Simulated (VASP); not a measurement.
OSZICAR of a VASP run on PbTiO$_{3}$ (space group Pm-3m):

File OSZICAR:
```
       N       E                     dE             d eps       ncg     rms          rms(c)
DAV:   1     0.516750087058E+03    0.51675E+03   -0.19694E+04   528   0.175E+03
DAV:   2     0.298100508971E+02   -0.48694E+03   -0.47760E+03   552   0.512E+02
DAV:   3    -0.459151638674E+02   -0.75725E+02   -0.74464E+02   830   0.195E+02
DAV:   4    -0.495470525422E+02   -0.36319E+01   -0.36258E+01   728   0.390E+01
DAV:   5    -0.496961521917E+02   -0.14910E+00   -0.14904E+00   764   0.672E+00    0.230E+01
DAV:   6    -0.399888931155E+02    0.97073E+01   -0.67830E+01   774   0.704E+01    0.929E+00
DAV:   7    -0.399184793468E+02    0.70414E-01   -0.15478E+01   658   0.256E+01    0.639E+00
DAV:   8    -0.397355365286E+02    0.18294E+00   -0.92891E-01   600   0.884E+00    0.290E+00
DAV:   9    -0.397255660275E+02    0.99705E-02   -0.28193E-01   706   0.445E+00    0.100E+00
DAV:  10    -0.397164185469E+02    0.91475E-02   -0.12018E-01   658   0.329E+00    0.310E-01
DAV:  11    -0.397155714180E+02    0.84713E-03   -0.15150E-02   744   0.888E-01    0.987E-02
DAV:  12    -0.397155586574E+02    0.12761E-04   -0.25238E-03   762   0.496E-01    0.903E-02
DAV:  13    -0.397154434259E+02    0.11523E-03   -0.92231E-04   624   0.271E-01    0.701E-03
DAV:  14    -0.397154439699E+02   -0.54396E-06   -0.41434E-05   716   0.709E-02    0.923E-03
DAV:  15    -0.397154437289E+02    0.24092E-06   -0.48685E-06   646   0.239E-02
   1 F= -.39715444E+02 E0= -.39715444E+02  d E =-.397154E+02
       N       E                     dE             d eps       ncg     rms          rms(c)
DAV:   1    -0.457854622244E+02   -0.60700E+01   -0.19077E+02   550   0.180E+02    0.198E+01
DAV:   2    -0.403151250297E+02    0.54703E+01   -0.16557E+01   584   0.537E+01    0.739E+00
DAV:   3    -0.394979318515E+02    0.81719E+00   -0.62598E+00   732   0.263E+01    0.177E+00
DAV:   4    -0.395177099015E+02   -0.19778E-01   -0.60260E-01   682   0.526E+00    0.849E-01
DAV:   5    -0.395372811843E+02   -0.19571E-01   -0.40430E-02   760   0.161E+00    0.579E-01
DAV:   6    -0.395608484963E+02   -0.23567E-01   -0.31133E-02   716   0.122E+00    0.526E-01
DAV:   7    -0.395709851187E+02   -0.10137E-01   -0.27327E-02   702   0.112E+00    0.123E-01
DAV:   8    -0.395710584803E+02   -0.73362E-04   -0.42999E-03   740   0.444E-01    0.942E-02
DAV:   9    -0.395710724306E+02   -0.13950E-04   -0.43535E-04   612   0.198E-01    0.127E-02
DAV:  10    -0.395710733646E+02   -0.93407E-06   -0.20221E-05   716   0.362E-02    0.118E-02
DAV:  11    -0.395710733648E+02   -0.13733E-09   -0.66764E-06   614   0.255E-02
   2 F= -.39571073E+02 E0= -.39571073E+02  d E =0.144370E+00
       N       E                     dE             d eps       ncg     rms          rms(c)
DAV:   1    -0.419272917605E+02   -0.23562E+01   -0.72495E+01   564   0.125E+02    0.116E+01
DAV:   2    -0.401264903944E+02    0.18008E+01   -0.68829E+00   624   0.349E+01    0.419E+00
DAV:   3    -0.398455322221E+02    0.28096E+00   -0.24034E+00   644   0.152E+01    0.162E+00
DAV:   4    -0.398162333644E+02    0.29299E-01   -0.41009E-01   828   0.534E+00    0.708E-01
DAV:   5    -0.398259195070E+02   -0.96861E-02   -0.45311E-02   784   0.163E+00    0.502E-01
DAV:   6    -0.398354720199E+02   -0.95525E-02   -0.18893E-02   758   0.100E+00    0.406E-01
DAV:   7    -0.398392474147E+02   -0.37754E-02   -0.88191E-03   752   0.624E-01    0.135E-01
DAV:   8    -0.398392329358E+02    0.14479E-04   -0.75275E-04   762   0.249E-01    0.846E-02
DAV:   9    -0.398392396027E+02   -0.66669E-05   -0.22392E-04   644   0.138E-01    0.579E-03
DAV:  10    -0.398392409207E+02   -0.13180E-05   -0.20780E-05   804   0.303E-02    0.510E-03
DAV:  11    -0.398392406248E+02    0.29583E-06   -0.13164E-06   368   0.138E-02
   3 F= -.39839241E+02 E0= -.39839241E+02  d E =-.123797E+00
       N       E                     dE             d eps       ncg     rms          rms(c)
DAV:   1    -0.398397025530E+02   -0.46163E-03   -0.13370E-02   568   0.160E+00    0.158E-01
DAV:   2    -0.398393438615E+02    0.35869E-03   -0.12014E-03   636   0.438E-01    0.566E-02
DAV:   3    -0.398392914739E+02    0.52388E-04   -0.40025E-04   704   0.202E-01    0.143E-02
DAV:   4    -0.398392910633E+02    0.41058E-06   -0.48390E-05   732   0.435E-02    0.888E-03
DAV:   5    -0.398392932942E+02   -0.22308E-05   -0.60429E-06   636   0.213E-02    0.564E-03
DAV:   6    -0.398392954980E+02   -0.22039E-05   -0.30881E-06   558   0.124E-02    0.485E-03
DAV:   7    -0.398392967745E+02   -0.12765E-05   -0.11799E-06   410   0.740E-03    0.152E-03
DAV:   8    -0.398392968528E+02   -0.78235E-07   -0.27631E-07   270   0.539E-03
   4 F= -.39839297E+02 E0= -.39839297E+02  d E =-.123853E+00
```

Question: Which electronic solver shows in the log?

Answer: It is blocked Davidson (ALGO = Normal, or the opening steps of other solvers). The INCAR had ALGO = Normal.

Question: Can the final energy be trusted as converged?

Answer: The calculation finished and met its thresholds. It stopped with EDIFF = 1E-6, NELM = 100, NSW = 50 and EDIFFG = -0.01 after 4 ionic steps (PBEsol GGA, plane waves, VASP's PBE PAW potentials (set 64)). At this cut-off the stress carries a Pulay error, which pulls relaxed volumes low. Energy and stress use the plane-wave basis of the starting cell.

The structure is a typed PbTiO3 crystal (Pm-3m). This run relaxes it. Symmetry was kept, so distortions that lower it aren't found. The run is one of a series of settings (EDIFFG = -0.01, IBRION = 2, ISIF = 3, NSW = 50 against the base run), some of them coarse on purpose.
